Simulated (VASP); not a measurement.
All values below come from PBEsol GGA, VASP's PBE PAW potentials (set 64) (plane waves; VASP).

The input files of a VASP run:

INCAR:
```
SYSTEM = ZnCl2
PREC = Accurate; ENCUT = 400; LREAL = .False.
LASPH = .True.
EDIFF = 1E-7; NELM = 100; ALGO = Normal
LMAXMIX = 4
ISMEAR = -5
GGA = PS
ISIF = 2
LWAVE = .False.; LCHARG = .True.; LORBIT = 11
NEDOS = 601
LEFG = .True.
```

KPOINTS:
```
kpoints
0
gamma
7 7 3
```

**POSCAR**
```
ZnCl2
1
    3.6498952546     0.0000000000     0.0000000000
    0.0000000000     3.6498952546     0.0000000000
    0.0000000000     0.0000000000    10.9456883227
Zn Cl
2 4
Direct
  0.0000000000   0.0000000000   0.0000000000
  0.5000000000   0.5000000000   0.5000000000
  0.5000000000   0.0000000000   0.1234493273
  0.5000000000   0.0000000000   0.6234493273
  0.0000000000   0.5000000000   0.3765506727
  0.0000000000   0.5000000000   0.8765506727
```

POTCAR, in this order: Zn Cl (PBE.64 set). Program: vasp_std.

The resulting files:

**OUTCAR**
```
 ion  position               nearest neighbor table
   1  0.000  0.000  0.000-   3 2.27   6 2.27   6 2.27   3 2.27
   2  0.500  0.500  0.500-   4 2.27   5 2.27   4 2.27   5 2.27
   3  0.500  0.000  0.123-   1 2.27   1 2.27
   4  0.500  0.000  0.623-   2 2.27   2 2.27
   5  0.000  0.500  0.377-   2 2.27   2 2.27
   6  0.000  0.500  0.877-   1 2.27   1 2.27
  LATTYP: Found a simple tetragonal cell.
 ALAT       =     3.6498952546
 C/A-ratio  =     2.9989047792
 Subroutine PRICEL returns:
 Original cell was already a primitive cell.
 Subroutine GETGRP returns: Found 16 space group operations
The static configuration has the point symmetry D_2d.
 The point group associated with its full space group is D_4h.
The dynamic configuration has the point symmetry D_2d.
 Subroutine INISYM returns: Found 16 space group operations
 Subroutine IBZKPT returns following result:
 Found     20 irreducible k-points:

 Following reciprocal coordinates:
            Coordinates               Weight
  0.000000  0.000000  0.000000      1.000000
  0.142857  0.000000  0.000000      4.000000
  0.285714  0.000000  0.000000      4.000000
  0.428571  0.000000  0.000000      4.000000
  0.142857  0.142857  0.000000      4.000000
  0.285714  0.142857  0.000000      8.000000
  0.428571  0.142857  0.000000      8.000000
  0.285714  0.285714  0.000000      4.000000
  0.428571  0.285714  0.000000      8.000000
  0.428571  0.428571  0.000000      4.000000
  0.000000  0.000000  0.333333      2.000000
  0.142857  0.000000  0.333333      8.000000
  0.285714  0.000000  0.333333      8.000000
  0.428571  0.000000  0.333333      8.000000
  0.142857  0.142857  0.333333      8.000000
  0.285714  0.142857  0.333333     16.000000
  0.428571  0.142857  0.333333     16.000000
  0.285714  0.285714  0.333333      8.000000
...
```

**OSZICAR**
```
       N       E                     dE             d eps       ncg     rms          rms(c)
DAV:   1     0.417660002778E+03    0.41766E+03   -0.21077E+04  1240   0.147E+03
DAV:   2     0.279863348952E+02   -0.38967E+03   -0.37982E+03  1538   0.356E+02
DAV:   3    -0.176392663087E+02   -0.45626E+02   -0.45453E+02  1443   0.131E+02
DAV:   4    -0.187732144391E+02   -0.11339E+01   -0.11321E+01  1471   0.240E+01
DAV:   5    -0.187974758373E+02   -0.24261E-01   -0.24257E-01  1479   0.342E+00    0.111E+01
DAV:   6    -0.178655935938E+02    0.93188E+00   -0.18017E+00  1991   0.531E+01    0.854E+00
DAV:   7    -0.178970434761E+02   -0.31450E-01   -0.25064E+00  1600   0.981E+00    0.256E+00
DAV:   8    -0.178520190464E+02    0.45024E-01   -0.37084E-01  1662   0.952E+00    0.813E-01
DAV:   9    -0.178503140073E+02    0.17050E-02   -0.63505E-02  1700   0.505E+00    0.279E-01
DAV:  10    -0.178505993569E+02   -0.28535E-03   -0.82637E-03  1682   0.142E+00    0.908E-02
DAV:  11    -0.178508111228E+02   -0.21177E-03   -0.12456E-03  1499   0.241E-01    0.519E-02
DAV:  12    -0.178509082172E+02   -0.97094E-04   -0.14032E-04  1856   0.150E-01    0.300E-02
DAV:  13    -0.178508868812E+02    0.21336E-04   -0.12200E-04  1948   0.188E-01    0.557E-03
DAV:  14    -0.178508895176E+02   -0.26363E-05   -0.15396E-05  1485   0.259E-02    0.704E-03
DAV:  15    -0.178508899929E+02   -0.47530E-06   -0.14089E-06  1531   0.718E-03    0.393E-03
DAV:  16    -0.178508900771E+02   -0.84198E-07   -0.46402E-07  1327   0.394E-03
   1 F= -.17850890E+02 E0= -.17850890E+02  d E =0.000000E+00
```

File OUTCAR:
```
------------------------ aborting loop because EDIFF is reached ----------------------------------------
  FORCE on cell =-STRESS in cart. coord.  units (eV):
  Direction    XX          YY          ZZ          XY          YZ          ZX
  --------------------------------------------------------------------------------------
  Total       -0.0604493     -0.0604493      0.0590486      0.0000000      0.0000000     -0.0000000
  in kB       -0.6641987     -0.6641987      0.6488085      0.0000000      0.0000000     -0.0000000
  external PRESSURE =      -0.2265296 kB  Pullay stress =       0.0000000 kB
  volume of cell :      145.82
      direct lattice vectors                 reciprocal lattice vectors
     3.649895255  0.000000000  0.000000000     0.273980465  0.000000000  0.000000000
     0.000000000  3.649895255  0.000000000     0.000000000  0.273980465  0.000000000
     0.000000000  0.000000000 10.945688323     0.000000000  0.000000000  0.091360175
  FREE ENERGIE OF THE ION-ELECTRON SYSTEM (eV)
  ---------------------------------------------------
  free  energy   TOTEN  =       -17.8508900771 eV

  energy  without entropy=      -17.8508900771  energy(sigma->0) =      -17.85089008

 total charge

# of ion       s       p       d       tot
------------------------------------------
    1        0.477   0.456   9.844  10.776
    2        0.477   0.456   9.844  10.776
    3        1.587   3.503   0.000   5.090
    4        1.587   3.503   0.000   5.090
    5        1.587   3.503   0.000   5.090
    6        1.587   3.503   0.000   5.090
--------------------------------------------------
tot          7.303  14.921  19.688  41.912
```
(Selected blocks of OUTCAR.)

Without a dispersion term in the relaxation, distances and binding between the weakly bound layers, chains or molecules are unreliable, and so is what depends on them.

The structure comes from a computed database's ZnCl2 entry (P4_2/nmc); how it stands against other phases isn't given here. It was relaxed first.
